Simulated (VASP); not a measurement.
Level of theory: LDA (Ceperley-Alder, Perdew-Zunger), VASP's LDA PAW potentials (set 64) (plane waves; VASP).

The input files of a VASP run:

File KPOINTS:
```
Automatic mesh
0
Gamma
5 7 7
0 0 0
```

INCAR:
```
ALGO  =  Normal
EDIFF  =  1E-6
EDIFFG  =  -0.01
ENCUT  =  620
IBRION  =  2
ISIF  =  3
ISMEAR  =  0
LASPH  =  .True.
LATTICE_CONSTRAINTS  =  .FALSE. .FALSE. .TRUE.
LCHARG  =  .False.
LMAXMIX  =  4
LREAL  =  .False.
LWAVE  =  .False.
NELM  =  100
NSW  =  30
PREC  =  Accurate
SIGMA  =  0.05
SYSTEM  =  GaN
```

POSCAR:
```
GaN
1
    4.3741243009     0.0000000000     0.0000000000
    0.0000000000     3.1571594194     0.0000000000
    0.0000000000     0.0000000000     3.1818048065
Ga N
2 2
Direct
  0.0006531516   0.0000000000   0.0000000000
  0.5006531516   0.5000000000   0.5000000000
  0.2493468484   0.0000000000   0.5000000000
  0.7493468484   0.5000000000   0.0000000000
```

POTCAR, in this order: Ga_d N (LDA.64 set). Program: vasp_std.

The run wrote:

File OUTCAR:
```
 ion  position               nearest neighbor table
   1  0.001  0.000  0.000-   4 1.92   4 1.92   3 1.93   3 1.93
   2  0.501  0.500  0.500-   3 1.92   3 1.92   4 1.93   4 1.93
   3  0.249  0.000  0.500-   2 1.92   2 1.92   1 1.93   1 1.93
   4  0.749  0.500  0.000-   1 1.92   1 1.92   2 1.93   2 1.93
  LATTYP: Found a simple orthorhombic cell.
 ALAT       =     3.1571594194
 B/A-ratio  =     1.0078061903
 C/A-ratio  =     1.3854619675
 Subroutine PRICEL returns following result:
  LATTYP: Found a body centered orthorhombic cell.
 ALAT       =     3.1571594194
 B/A-ratio  =     1.0078061903
 C/A-ratio  =     1.3854619675
 Subroutine GETGRP returns: Found  4 space group operations
The static configuration has the point symmetry C_2v.
The dynamic configuration has the point symmetry C_2v.
 Subroutine INISYM returns: Found  4 space group operations
 Subroutine IBZKPT returns following result:
 Found     48 irreducible k-points:

 Following reciprocal coordinates:
            Coordinates               Weight
  0.000000  0.000000  0.000000      1.000000
  0.200000  0.000000  0.000000      2.000000
  0.400000  0.000000  0.000000      2.000000
  0.000000  0.142857  0.000000      2.000000
  0.200000  0.142857  0.000000      4.000000
  0.400000  0.142857  0.000000      4.000000
  0.000000  0.285714  0.000000      2.000000
  0.200000  0.285714  0.000000      4.000000
  0.400000  0.285714  0.000000      4.000000
  0.000000  0.428571  0.000000      2.000000
  0.200000  0.428571  0.000000      4.000000
  0.400000  0.428571  0.000000      4.000000
  0.000000  0.000000  0.142857      2.000000
  0.200000  0.000000  0.142857      4.000000
  0.400000  0.000000  0.142857      4.000000
  0.000000  0.142857  0.142857      4.000000
  0.200000  0.142857  0.142857      8.000000
  0.400000  0.142857  0.142857      8.000000
  0.000000  0.285714  0.142857      4.000000
  0.200000  0.285714  0.142857      8.000000
  0.400000  0.285714  0.142857      8.000000
  0.000000  0.428571  0.142857      4.000000
  0.200000  0.428571  0.142857      8.000000
  0.400000  0.428571  0.142857      8.000000
  0.000000  0.000000  0.285714      2.000000
  0.200000  0.000000  0.285714      4.000000
  0.400000  0.000000  0.285714      4.000000
  0.000000  0.142857  0.285714      4.000000
  0.200000  0.142857  0.285714      8.000000
  0.400000  0.142857  0.285714      8.000000
  0.000000  0.285714  0.285714      4.000000
  0.200000  0.285714  0.285714      8.000000
  0.400000  0.285714  0.285714      8.000000
  0.000000  0.428571  0.285714      4.000000
  0.200000  0.428571  0.285714      8.000000
  0.400000  0.428571  0.285714      8.000000
  0.000000  0.000000  0.428571      2.000000
  0.200000  0.000000  0.428571      4.000000
  0.400000  0.000000  0.428571      4.000000
  0.000000  0.142857  0.428571      4.000000
   k-points           NKPTS =     48   k-points in BZ     NKDIM =     48   number of bands    NBANDS=     22
   number of dos      NEDOS =    301   number of ions     NIONS =      4
   total plane-waves  NPLWV =  28224
   dimension x,y,z NGX =    36 NGY =   28 NGZ =   28
   dimension x,y,z NGXF=    72 NGYF=   56 NGZF=   56
   ions per type =               2   2
   PREC   = accura    normal or accurate (medium, high low for compatibility)
   ISTART =      0    job   : 0-new  1-cont  2-samecut
   ICHARG =      2    charge: 1-file 2-atom 10-const
   ISPIN  =      1    spin polarized calculation?
   LNONCOLLINEAR =      F non collinear calculations
   LSORBIT =      F    spin-orbit coupling
...
```

File OSZICAR:
```
       N       E                     dE             d eps       ncg     rms          rms(c)
DAV:   1     0.272068579401E+03    0.27207E+03   -0.20830E+04  2332   0.336E+03
DAV:   2     0.241971086478E+01   -0.26965E+03   -0.26104E+03  2334   0.541E+02
DAV:   3    -0.308233324133E+02   -0.33243E+02   -0.32777E+02  2418   0.155E+02
DAV:   4    -0.320380425421E+02   -0.12147E+01   -0.12106E+01  2854   0.308E+01
DAV:   5    -0.320603802583E+02   -0.22338E-01   -0.22331E-01  2376   0.373E+00    0.108E+01
DAV:   6    -0.278906348073E+02    0.41697E+01   -0.15275E+01  3830   0.605E+01    0.316E+00
DAV:   7    -0.279372989854E+02   -0.46664E-01   -0.15369E+00  2268   0.991E+00    0.257E+00
DAV:   8    -0.278999162990E+02    0.37383E-01   -0.32247E-01  3666   0.782E+00    0.989E-01
DAV:   9    -0.278761591893E+02    0.23757E-01   -0.11637E-01  3694   0.580E+00    0.290E-01
DAV:  10    -0.278771469833E+02   -0.98779E-03   -0.57803E-03  2516   0.835E-01    0.101E-01
DAV:  11    -0.278767753781E+02    0.37161E-03   -0.18933E-03  3428   0.852E-01    0.118E-02
DAV:  12    -0.278767981309E+02   -0.22753E-04   -0.22146E-04  2136   0.113E-01    0.155E-02
DAV:  13    -0.278767921790E+02    0.59519E-05   -0.38595E-05  3140   0.975E-02    0.666E-03
DAV:  14    -0.278767922852E+02   -0.10618E-06   -0.61182E-06  2280   0.245E-02
   1 F= -.27876792E+02 E0= -.27876792E+02  d E =-.278768E+02
```

**OUTCAR**
```
------------------------ aborting loop because EDIFF is reached ----------------------------------------
  FORCE on cell =-STRESS in cart. coord.  units (eV):
  Direction    XX          YY          ZZ          XY          YZ          ZX
  --------------------------------------------------------------------------------------
  Total        1.1497954      0.6879383      0.0092473      0.0000000      0.0000000      0.0000000
  in kB       41.9247013     25.0841235      0.3371833      0.0000000      0.0000000      0.0000000
  external PRESSURE =      22.4486694 kB  Pullay stress =       0.0000000 kB
  volume of cell :       43.94
      direct lattice vectors                 reciprocal lattice vectors
     4.374124301  0.000000000  0.000000000     0.228617189  0.000000000  0.000000000
     0.000000000  3.157159419  0.000000000     0.000000000  0.316740420  0.000000000
     0.000000000  0.000000000  3.181804807     0.000000000  0.000000000  0.314287035
  FREE ENERGIE OF THE ION-ELECTRON SYSTEM (eV)
  ---------------------------------------------------
  free  energy   TOTEN  =       -27.8767922852 eV

  energy  without entropy=      -27.8767922851  energy(sigma->0) =      -27.87679229

 reached required accuracy - stopping structural energy minimisation
```
(Selected blocks of OUTCAR.)

The compound is GaN in the zinc blende structure, a metastable form; wurtzite is the usual one. This cell is a film held at an in-plane strain of -2 % and +0 %.
